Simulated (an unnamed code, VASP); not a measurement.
# Cross-check of NiGe between VASP and the unnamed code

Aim: how closely do two programs agree when they are given the same cell, functional and k mesh? The structure shown is the end of the unnamed-code relaxation below.

Main program and level: unnamed code; plane waves, with VASP 6.6.1 beside it; PBEsol.

## Step 1: Set-up

It takes space group Pnma (No. 62, orthorhombic). The conventional cell has a = 5.178 Å, b = 3.383 Å, c = 5.523 Å, α = 90.00°, β = 90.00°, γ = 90.00°. Nearest to Ge lie 6 Ni at 2.28 to 2.42 Å. Nearest to Ni lie 6 Ge at 2.28 to 2.42 Å. Farther neighbours are not listed.

## Step 2: unnamed code: relaxation, PBEsol

The unnamed code runs on its PAW soft_1 files.

This run makes the geometry at which the two programs are then compared.

input.yaml reads:

```yaml
crystal:
  lattice:
    - [5.3026664909, 0.0, 0.0]
    - [0.0, 3.4488286012, 0.0]
    - [0.0, 0.0, 5.7336075009]
  atoms:
    - { symbol: Ge, position: [0.3113835704, 0.75, 0.0889439519] }
    - { symbol: Ge, position: [0.1886164296, 0.25, 0.5889439519] }
    - { symbol: Ge, position: [0.8113835704, 0.75, 0.4110560481] }
    - { symbol: Ge, position: [0.6886164296, 0.25, 0.9110560481] }
    - { symbol: Ni, position: [0.0071331939, 0.25, 0.1891699932] }
    - { symbol: Ni, position: [0.4928668061, 0.75, 0.6891699932] }
    - { symbol: Ni, position: [0.5071331939, 0.25, 0.3108300068] }
    - { symbol: Ni, position: [0.9928668061, 0.75, 0.8108300068] }
kpoints:
  mp_grid: { grid: [8, 13, 8] }
scf:
  occupations: { method: fermi_dirac, width: 0.05 }
hamiltonian:
  xc: pbesol
  pseudopotentials: { kind: paw, paw: { folder: soft_1 }, xc_functional: pbe }
basis:
  ecutwfc: 600
output:
  forces: true
  stress: true
relax:
  f_tol: 0.005
  max_steps: 70
  cell: { stress_tol: 0.02, p_target: 15 }
```

On the command line:

```
> dft run input.yaml --threads 4 --pin off --max-ram 10240MiB --backend cpu --events-out ev --progress --plain --runs-dir out
```

Numbers of over 12 decimals in the logs are rounded to 6 here.

Output:

```text
Engine: dft, aarch64-unknown-linux-gnu
Pseudopotentials: kind: paw
Pseudopotential: Ge, paw, valence charge 14, recommended cutoff 420 eV (normal), soft_1/Ge.paw
Pseudopotential: Ni, paw, valence charge 18, recommended cutoff 420 eV (normal), soft_1/Ni.paw
Functional definition: PBEsol
  exchange = pbesol_x
  correlation = pbesol_c
Crystal: 8 atoms, lattice volume = 104.856 Å³
Basis set: ecut = 600 eV, 3503 PW (Γ), exchange–correlation on 90×60×96 points (8 copies of the dense FFT grid, shifted against one another)
Bands: 77, of which v1, the nominal top of the filled ones, is band 64 counted from 1 (63 counted from 0)
Symmetry: 8 space group operations
Space group: Pnma (ITA 62), of the structure as read, at distance tolerance 4.7e-5 Å
k-points: 175 of 832
Non-local potential: Ge, projectors of the file, l = 0: 2, l = 1: 2, l = 2: 3, l = 3: 1
Non-local potential: Ni, projectors of the file, l = 0: 3, l = 1: 2, l = 2: 3, l = 3: 1
PAW form: soft (Blöchl's): semilocal exchange-correlation on the pseudo side does not see the compensation charge
PAW frozen core: Ge, regenerated for the run's functional, and the local potential with it (the file was generated under x = pbe(κ = 0.804, μ = 0.219515), c = pbe(β = 0.066725))
PAW frozen core: Ni, regenerated for the run's functional, and the local potential with it (the file was generated under x = pbe(κ = 0.804, μ = 0.219515), c = pbe(β = 0.066725))
PAW one-centre angular grid: Ge, 590 points (default); XC on 64 Gauss nodes
PAW one-centre angular grid: Ni, 590 points (default); XC on 64 Gauss nodes
Initial density: superposition of atomic densities (chi_scale 0.1, normalization cell, long waves kept (reshape's long-wave potential 0.00 eV rms))
Initial wavefunctions: pseudopotential atomic-orbital guess
Functional: x = pbesol(κ = 0.804, μ = 0.123457), c = pbesol(β = 0.046)
SCF iter   1: F=—  HF=-40240.764973 eV  |F-HF|=—  |Δ(HF+E_count)|=         —  Δρ=1.53e-1  dr2=2.34e1  ethr=3.10e-3  ⟨swp⟩=4.4  Hψ=51298  notcnv=0  defer=234
preconditioner: auto → Kerker (q_TF=auto, 2.821 Å⁻¹)  [metal: Δε(μ)=0.023 eV  Ē_g=16.532 eV  σ=0.050 eV  W_gap=0.12  n_scr=38 (ndim 8)  ℏωp=35.5 eV  f_vac=0.000  D(μ)=2.06/eV (n_scr^D=10)]
SCF iter   2: F=—  HF=-40238.051339 eV  |F-HF|=—  |Δ(HF+E_count)|=    2.71e0  Δρ=4.74e-2  dr2=4.03e0  ethr=3.10e-3  ⟨swp⟩=3.0  Hψ=21883  notcnv=0  defer=811
SCF iter   3: F=—  HF=-40237.138876 eV  |F-HF|=—  |Δ(HF+E_count)|=   9.12e-1  Δρ=2.37e-2  dr2=1.09e0  ethr=3.10e-3  ⟨swp⟩=2.1  Hψ=16858  notcnv=0  defer=789
SCF iter   4: F=—  HF=-40236.942692 eV  |F-HF|=—  |Δ(HF+E_count)|=   1.96e-1  Δρ=1.10e-2  dr2=7.43e-2  ethr=8.49e-4  ⟨swp⟩=2.4  Hψ=19003  notcnv=0  defer=785
SCF iter   5: F=—  HF=-40236.935932 eV  |F-HF|=—  |Δ(HF+E_count)|=   6.76e-3  Δρ=5.57e-3  dr2=2.97e-2  ethr=5.80e-5  ⟨swp⟩=2.8  Hψ=27014  notcnv=0  defer=781
SCF iter   6: F=—  HF=-40236.933508 eV  |F-HF|=—  |Δ(HF+E_count)|=   2.42e-3  Δρ=1.12e-3  dr2=1.70e-3  ethr=2.32e-5  ⟨swp⟩=2.0  Hψ=14081  notcnv=0  defer=781
SCF iter   7: F=—  HF=-40236.933286 eV  |F-HF|=—  |Δ(HF+E_count)|=   2.22e-4  Δρ=3.50e-4  dr2=1.38e-4  ethr=1.33e-6  ⟨swp⟩=2.0  Hψ=21364  notcnv=0  defer=781
SCF iter   8: F=—  HF=-40236.933108 eV  |F-HF|=—  |Δ(HF+E_count)|=   1.79e-4  Δρ=1.41e-4  dr2=2.49e-5  ethr=1.08e-7  ⟨swp⟩=2.0  Hψ=21091  notcnv=0  defer=781
SCF iter   9: F=—  HF=-40236.933120 eV  |F-HF|=—  |Δ(HF+E_count)|=   1.25e-5  Δρ=2.81e-5  dr2=5.75e-7  ethr=1.94e-8  ⟨swp⟩=2.2  Hψ=21489  notcnv=0  defer=781
SCF iter  10: F=-40236.933120 eV  HF=-40236.933120 eV  |F-HF|=1.30e-8  |Δ(HF+E_count)|=   1.84e-7  Δρ=6.28e-6  dr2=3.34e-8  ethr=7.81e-11  ⟨swp⟩=4.3  Hψ=48301  notcnv=0
SCF 1 converged in 10 iterations: F = -40236.933120 eV  dr2 = 3.34e-8
  greatest PAW one-centre occupation: 1.001 electrons in one spin orbital (limit 2), on the Ni atom at site 7 (counted from 0), in its partial waves of l = 1
relax step   1: F+E_penalty+E_count = -40236.93311986 eV  Δ(F+E_penalty+E_count) = +0.000e0 eV  max|allowed force component| = 3.315e-3 eV/Å  Δτ_max = 0.0000 Å  P = +0.001 GPa  Ω = 104.856 Å³  (10 SCF iters, dr2 threshold 1.00e-7 eV, accepted)
[...]
relax step   4: F+E_penalty+E_count = -40236.58285681 eV  Δ(F+E_penalty+E_count) = -1.326e-2 eV  max|allowed force component| = 1.030e-2 eV/Å  Δτ_max = 0.0023 Å  P = +15.016 GPa  Ω = 96.746 Å³  energy of the carried Pulay correction = +1.153e-3 eV  (6 SCF iters, dr2 threshold 4.57e-7 eV, accepted)
[...]
relax step   5: F+E_penalty+E_count = -40236.58224411 eV  Δ(F+E_penalty+E_count) = +6.127e-4 eV  max|allowed force component| = 6.868e-3 eV/Å  Δτ_max = 0.0030 Å  P = +14.994 GPa  Ω = 96.739 Å³  energy of the carried Pulay correction = +1.154e-3 eV  (6 SCF iters, dr2 threshold 6.63e-9 eV, accepted)
[...]
relax step   6: F+E_penalty+E_count = -40236.58256502 eV  Δ(F+E_penalty+E_count) = -3.209e-4 eV  max|allowed force component| = 9.029e-4 eV/Å  Δτ_max = 0.0009 Å  P = +14.999 GPa  Ω = 96.742 Å³  energy of the carried Pulay correction = +1.153e-3 eV  (6 SCF iters, dr2 threshold 2.95e-9 eV, accepted)
[...]
relax step   7: F+E_penalty+E_count = -40236.58127794 eV  Δ(F+E_penalty+E_count) = +1.287e-3 eV  max|allowed force component| = 6.825e-4 eV/Å  Δτ_max = 0.0000 Å  P = +15.005 GPa  Ω = 96.742 Å³  stress off target by 1.22e-2 GPa  SCF on the basis re-selected at this cell (its energy is not comparable with the rows above)  (7 SCF iters)
basis re-selected at this cell: Δ(F+E_penalty+E_count) = +1.287e-3 eV, ΔP = +0.007 GPa vs the last step (what re-selecting the basis moved, of the pressure what is left beyond the Pulay correction that the steps carried, after the strain that the cell walked since its last selection, with what the two solves' SCF thresholds leave and, on support functions, any second-order correction that the steps lacked; it is no measure of the basis error at this ecutwfc). The dense FFT grid was sized anew with the basis: this SCF ran on 45×30×45 points, the steps before it on 45×30×48, so part of this shift can come from that change (see relax.cell in the input reference). [rest of the remark cut]
SCF converged after 7 iterations
Free energy (F): -40236.581278 eV
Harris-Foulkes:  -40236.581278 eV  (|F-HF|=7.28e-12)
Internal energy: -40236.565007 eV  (E = F + TS)
E sigma→0 (E₀):  -40236.573143 eV
Entropy (-TS):   -0.016271 eV (-2.034 meV/atom)
Fermi energy:    17.395440 eV
--- Per-component energies (eV) ---
  E_band       = -1359.488237
  E_kinetic    = 1762.046096
  E_local      = -18729.087092  (includes V_loc(G=0)·N_el)
  E_nonlocal   = 420.569679
  E_hartree    = 9808.633196
  E_xc         = -746.191774
  E_vxc        = -859.617164  (∫ρ·V_xc dr)
  E_paw        = -14386.787978  (= ΣΔE_a)
  E_vpaw       = -3570.667307  (= ΣTr[D̂ρ^β])
  E_aug_tail   = 0.001035  (compensation charges beyond the density's cutoff)
  E_ewald      = -18370.209077
  E_core_change = 4.460908  (= ΣΔE_core)
  E_smearing   = -0.016271  (= −TS)
  E_closure    = 0.000000  (closes the sum)
  Σ components = -40236.581278   (vs F -40236.581278, Δ=0.00e0)
--- Forces (eV/Å), atoms counted from 1 ---
  atom   1  Ge    -0.00021253     0.00000000    -0.00032361
  atom   2  Ge     0.00021253    -0.00000000    -0.00032361
  atom   3  Ge    -0.00021253     0.00000000     0.00032361
  atom   4  Ge     0.00021253    -0.00000000     0.00032361
  atom   5  Ni    -0.00068251    -0.00000000    -0.00006432
  atom   6  Ni     0.00068251    -0.00000000    -0.00006432
  atom   7  Ni    -0.00068251     0.00000000     0.00006432
  atom   8  Ni     0.00068251     0.00000000     0.00006432
  max |Σ_I F_I| component: 1.73e-18 eV/Å
--- Stress (GPa, compression-positive) ---
       15.000234      -0.000000       0.000000
       -0.000000      15.012189       0.000000
        0.000000       0.000000      15.003924
  P = ⅓ Tr σ = 15.0054 GPa (150.054 kbar)
--- Relaxed structure (6 steps of the walk, 6 accepted, 1 SCFs on fresh bases) ---
  F+E_penalty+E_count = -40236.58127794 eV   max|allowed force component| = 6.825e-4 eV/Å   (the final SCF, on the basis selected at the relaxed cell)
  cell:  # Å, volume = 96.7420 Å³
    - [5.178456, 0, 0]
    - [0, 3.382633, 0]
    - [0, 0, 5.522809]
  atoms:
    - { symbol: Ge, position: [0.316604, 0.750000, 0.091731] }
    - { symbol: Ge, position: [0.183396, 0.25, 0.591731] }
    - { symbol: Ge, position: [0.816604, 0.750000, 0.408269] }
    - { symbol: Ge, position: [0.683396, 0.25, 0.908269] }
    - { symbol: Ni, position: [0.010770, 0.25, 0.184479] }
    - { symbol: Ni, position: [0.489230, 0.750000, 0.684479] }
    - { symbol: Ni, position: [0.510770, 0.25, 0.315521] }
    - { symbol: Ni, position: [0.989230, 0.750000, 0.815521] }
```

Elapsed: 3.2 min, on 4 threads of Arm Neoverse V2, shared host; peak memory 1.8 GiB.

The column dr2 measures how far the density is from self-consistency, as an energy; F and HF (Harris–Foulkes) agree once it is small.

## Step 3: VASP: single point, PBEsol

The same cell, functional, mesh and smearing now go to VASP, with its own data sets.

Lines of VASP's logs that name or quote its potential files are left out.

INCAR reads:

```
SYSTEM = NiGe
PREC = Accurate
ENCUT = 600
EDIFF = 1E-06
NELM = 120
ISMEAR = -1
SIGMA = 0.05
LREAL = .FALSE.
ALGO = Normal
GGA = PS
NBANDS = 59
LASPH = .TRUE.
LORBIT = 11
LWAVE = .FALSE.
LCHARG = .FALSE.
ISIF = 2
GGA_COMPAT = .FALSE.
KPAR = 2
```

POSCAR reads:

```
NiGe
1.0
    5.1784558063      0.0000000000      0.0000000000
    0.0000000000      3.3826334583      0.0000000000
    0.0000000000      0.0000000000      5.5228087204
Ge Ni
4 4
Direct
    0.3166036973      0.7500000000      0.0917306259
    0.1833963027      0.2500000000      0.5917306259
    0.8166036973      0.7500000000      0.4082693741
    0.6833963027      0.2500000000      0.9082693741
    0.0107700211      0.2500000000      0.1844789174
    0.4892299789      0.7500000000      0.6844789174
    0.5107700211      0.2500000000      0.3155210826
    0.9892299789      0.7500000000      0.8155210826
```

KPOINTS reads:

```
Automatic mesh
0
Gamma
8 13 8
0 0 0
```

PAW data sets: Ge_d and Ni (PBE family, release 64).

On the command line:

```
> mpirun -np 2 vasp_std
```

Output:

```text
[banner, memory and clock lines left out]
running    2 mpi-ranks, on    1 nodes
 distrk:  each k-point on    1 cores,    2 groups
 distr:  one band on    1 cores,    1 groups

 POSCAR found type information on POSCAR GeNi
 POSCAR found :  2 types and       8 ions
|                                                                             |
|               ----> ADVICE to this user running VASP <----                  |
|                                                                             |
|     You enforced a specific xc type in the INCAR file but a different       |
|     [... a line on the potential file left out ...]
|     I HOPE YOU KNOW WHAT YOU ARE DOING!                                     |
|                                                                             |

 LDA part: xc-table for (Slater+PW92), standard interpolation
 POSCAR, INCAR and KPOINTS ok, starting setup
 FFT: planning ... GRIDC
 FFT: planning ... GRID_SOFT
 FFT: planning ... GRID
 WAVECAR not read
 entering main loop
       N       E                     dE             d eps       ncg     rms          rms(c)
DAV:   1     0.108609679192E+04    0.10861E+04   -0.43101E+04 24384   0.481E+03
DAV:   2     0.186920537498E+03   -0.89918E+03   -0.85379E+03 20650   0.106E+03
DAV:   3    -0.343952679956E+02   -0.22132E+03   -0.21118E+03 20672   0.297E+02
DAV:   4    -0.523417709759E+02   -0.17947E+02   -0.17620E+02 22919   0.963E+01
DAV:   5    -0.528050374431E+02   -0.46327E+00   -0.46194E+00 22610   0.176E+01    0.256E+01
DAV:   6    -0.581695151596E+02   -0.53645E+01   -0.81195E+01 24710   0.978E+01    0.301E+01
DAV:   7    -0.469296940425E+02    0.11240E+02   -0.29842E+01 22350   0.676E+01    0.347E+00
DAV:   8    -0.470302253068E+02   -0.10053E+00   -0.33050E+00 23890   0.120E+01    0.359E+00
DAV:   9    -0.469312811852E+02    0.98944E-01   -0.69427E-01 23515   0.838E+00    0.665E-01
DAV:  10    -0.469300531099E+02    0.12281E-02   -0.51159E-02 22001   0.243E+00    0.320E-01
DAV:  11    -0.469297161748E+02    0.33694E-03   -0.52094E-03 29334   0.504E-01    0.120E-01
DAV:  12    -0.469297378206E+02   -0.21646E-04   -0.29228E-04 28157   0.150E-01    0.338E-02
DAV:  13    -0.469297329036E+02    0.49171E-05   -0.29552E-05 26553   0.638E-02    0.588E-03
DAV:  14    -0.469297322379E+02    0.66564E-06   -0.68388E-06 19611   0.166E-02
   1 F= -.46929732E+02 E0= -.46921635E+02  d E =-.161944E-01
```

From OUTCAR (step 3):

```text
ion  position               nearest neighbor table
   1  0.317  0.750  0.092-   8 2.28   7 2.32   7 2.32   5 2.37   5 2.37   6 2.42   4 2.74   4 2.74

  LATTYP: Found a simple orthorhombic cell.
 ALAT       =     3.3826334583
 B/A-ratio  =     1.5308947511
 C/A-ratio  =     1.6326949959

 Subroutine GETGRP returns: Found  8 space group operations
 (whereof  2 operations were pure point group operations)

The static configuration has the point symmetry S_2 .
 The point group associated with its full space group is D_2h.

 Found    175 irreducible k-points:

   k-points           NKPTS =    175   k-points in BZ     NKDIM =    175   number of bands    NBANDS=     59

   dimension x,y,z NGX =    42 NGY =   28 NGZ =   48
   dimension x,y,z NGXF=    84 NGYF=   56 NGZF=   96

   ENCUT  =  600.0 eV  44.10 Ry    6.64 a.u.  10.34  6.76 11.03*2*pi/ulx,y,z

   NELECT =      96.0000    total number of electrons

 k-points in reciprocal lattice and weights: Automatic mesh
   0.00000000  0.00000000  0.00000000       0.001
   0.12500000  0.00000000  0.00000000       0.002
   0.25000000  0.00000000  0.00000000       0.002
   0.37500000  0.00000000  0.00000000       0.002
   0.50000000  0.00000000  0.00000000       0.001
   0.00000000  0.07692308  0.00000000       0.002
   0.12500000  0.07692308  0.00000000       0.005
   0.25000000  0.07692308  0.00000000       0.005
   0.37500000  0.07692308  0.00000000       0.005
[...]
0.37500000  0.46153846  0.50000000       0.005
   0.50000000  0.46153846  0.50000000       0.002

 average (electrostatic) potential at core
       1 -68.8315       2 -68.8315       3 -68.8315       4 -68.8315       5 -81.4989
       6 -81.4989       7 -81.4989       8 -81.4989

 E-fermi :  10.2355

 k-point     1 :       0.0000    0.0000    0.0000
  band No.  band energies     occupation
    ...
     44       8.2793      2.00000
     45       8.5940      2.00000
     46       8.8904      2.00000
     47       9.0998      2.00000
     48       9.3019      2.00000
     49      11.0433      0.00000
     50      11.1658      0.00000
     51      14.3675      0.00000
     52      14.4159      0.00000
     53      14.7201      0.00000
    ...

 k-point     2 :       0.1250    0.0000    0.0000
  band No.  band energies     occupation
    ...
     44       8.3072      2.00000
     45       8.5381      2.00000
     46       9.0347      2.00000
     47       9.1964      2.00000
     48       9.2941      2.00000
     49      11.3978      0.00000
     50      11.4966      0.00000
     51      14.1620      0.00000
     52      14.4896      0.00000
     53      14.6073      0.00000
    ...

 k-point     3 :       0.2500    0.0000    0.0000
  band No.  band energies     occupation
    ...
     44       8.3486      2.00000
     45       8.4391      2.00000
     46       8.8146      2.00000
     47       9.5359      2.00000
     48       9.8424      1.99923
     49      11.9679      0.00000
     50      12.5659      0.00000
     51      13.4773      0.00000
     52      14.0094      0.00000
     53      14.6339      0.00000
    ...

  Total        9.1687886      9.1249300      9.1416815      0.0000000      0.0000000      0.0000000
  in kB      151.8473879    151.1210317    151.3984580      0.0000000      0.0000000      0.0000000
  external PRESSURE =     151.4556258 kB  Pullay stress =       0.0000000 kB

  energy-cutoff  :      600.00
  volume of cell :       96.74
      direct lattice vectors                 reciprocal lattice vectors
     5.178455806  0.000000000  0.000000000     0.193107760  0.000000000  0.000000000
     0.000000000  3.382633458  0.000000000     0.000000000  0.295627656  0.000000000
     0.000000000  0.000000000  5.522808720     0.000000000  0.000000000  0.181067289

 POSITION                                       TOTAL-FORCE (eV/Angst)
 -----------------------------------------------------------------------------------
      1.63952      2.53698      0.50661        -0.005474     -0.000000      0.004246
      0.94971      0.84566      3.26802         0.005474      0.000000      0.004246
      4.22875      2.53698      2.25479        -0.005474     -0.000000     -0.004246
      3.53894      0.84566      5.01620         0.005474      0.000000     -0.004246
      0.05577      0.84566      1.01884         0.005911     -0.000000     -0.002306
      2.53346      2.53698      3.78025        -0.005911      0.000000     -0.002306
      2.64500      0.84566      1.74256         0.005911      0.000000      0.002306
      5.12268      2.53698      4.50397        -0.005911     -0.000000      0.002306
 -----------------------------------------------------------------------------------
    total drift:                                0.000000     -0.000000      0.000000

  FREE ENERGIE OF THE ION-ELECTRON SYSTEM (eV)
  ---------------------------------------------------
  free  energy   TOTEN  =       -46.9297322379 eV

  energy  without entropy=      -46.9135378022  energy(sigma->0) =      -46.92163502

 total charge
# of ion       s       p       d       tot
------------------------------------------
    1        1.136   1.287  10.124  12.547
    2        1.136   1.287  10.124  12.547
    3        1.136   1.287  10.124  12.547
    4        1.136   1.287  10.124  12.547
    5        0.499   0.640   8.507   9.646
    6        0.499   0.640   8.507   9.646
    7        0.499   0.640   8.507   9.646
    8        0.499   0.640   8.507   9.646
--------------------------------------------------
tot          6.538   7.708  74.524  88.771

[... 3 further parts left out ...]
```

This run has no spin polarisation, so a moment on Ni, if there is one, isn't seen.

## Step 4: Comparison

Known differences besides the potentials themselves: the data sets hold 128 valence electrons in the unnamed code (on its PAW soft_1 files) and 96 in VASP; the unnamed code makes its cores anew for this functional, VASP keeps those of its PBE data sets; the unnamed code's pressure holds a Pulay correction, VASP's none. Total energies have different zeros and are not compared.

Both answers:

```tsv
quantity	unnamed code	VASP	difference
pressure (GPa)	15.01	15.15	-0.14
```

The largest component of a force difference here is 7 meV/Å.

## Step 5: Outcome

```json
{
  "difference in pressure (single point, PBEsol)": "-0.14 GPa"
}
```

What this shows: The difference in pressure is -0.14 GPa (single point, PBEsol), within the 1 GPa picked in this series as the mark of a large difference. The data sets hold unlike numbers of valence electrons (128 in the unnamed code and 96 in VASP), so part of the differences may come from the potentials. Such differences can come from data sets, numerical settings and the points named under the comparisons, not from the functional's error against experiment.

[Lines on the potential files, build, host, timing and source positions are cut from VASP's logs without a mark.]

[Logs are printed without paths, hosts, clocks, repeated set-up lines and the standing remarks that a program may print on its own settings, such as how far it seeks lower states.]

[Hosts, paths, dates, database ids (printed as entryN), source tags and the programs' standing remarks are cut or masked in the printed files.]

[VASP runs that did not converge can be left out without a line of their own.]
